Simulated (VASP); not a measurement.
Write the native input for VASP 6.6.1 that does the following.

```yaml
Task: single point
Functional: PBE
Potentials_or_basis: VASP PAW PBE potentials, release 64 (Sm, O)
Cutoff: 520 eV
k_mesh: 7 × 7 × 7
Occupations: gaussian, width 0.05 eV
Spin: collinear spin, twin_end start
Starting_moments: "[6.06, -0.09] μB"
Hubbard_terms: Sm f U = 1.0 eV
Dipole_correction: no
Further_INCAR_settings: ALGO = Normal; EDIFF = 1e-07; NBANDS = 22
```

The structure of SmO lies in POSCAR:

```
SmO
1.0
    0.0000000000      2.5159987300      2.5159987300
    2.5159987300      0.0000000000      2.5159987300
    2.5159987300      2.5159987300      0.0000000000
Sm O
1 1
Direct
    0.5000000000      0.5000000000      0.5000000000
    0.0000000000      0.0000000000      0.0000000000
```

The cell was built by a generator and isn't the measured one.

One way to write it, as run:

INCAR

```
SYSTEM = SmO
ALGO = Normal
EDIFF = 1E-7
ENCUT = 520
GGA = PE
ISIF = 2
ISMEAR = 0
ISPIN = 2
LASPH = .TRUE.
LCHARG = .TRUE.
LDAU = .TRUE.
LDAUJ = 0 0
LDAUL = 3 -1
LDAUPRINT = 1
LDAUTYPE = 2
LDAUU = 1 0
LELF = .TRUE.
LMAXMIX = 6
LORBIT = 11
LREAL = .FALSE.
LVHAR = .TRUE.
LWAVE = .FALSE.
MAGMOM = 6.06 -0.09
NBANDS = 22
NELM = 150
PREC = Accurate
SIGMA = 0.05
```

KPOINTS

```
k-points
0
G
  7 7 7
  0 0 0
```

Potentials or basis: VASP PAW PBE potentials, release 64 (Sm, O).

Command:

```bash
$ cat potpaw_PBE.64/Sm/POTCAR potpaw_PBE.64/O/POTCAR > POTCAR
$ mpirun -np 1 vasp_std > vasp.out
```

Results of the run:

The pressure is 1.1 GPa. The band gap on the k mesh is none (metal or under the smearing width). The net moment is 5.92 μB per cell. The site moments are Sm +5.54; O -0.11 μB and the valence electrons inside the program's atomic spheres are Sm 13.73; O 4.97.

Caveat: the magnetic or orbital state may not be the lowest; spin-orbit coupling is left out, which moves the levels of the heavy elements.

Wall time 31 s on 1 thread of Intel(R) Xeon(R) Platinum 8559C (Emerald Rapids) (shared host), peak memory 0.19 GiB.
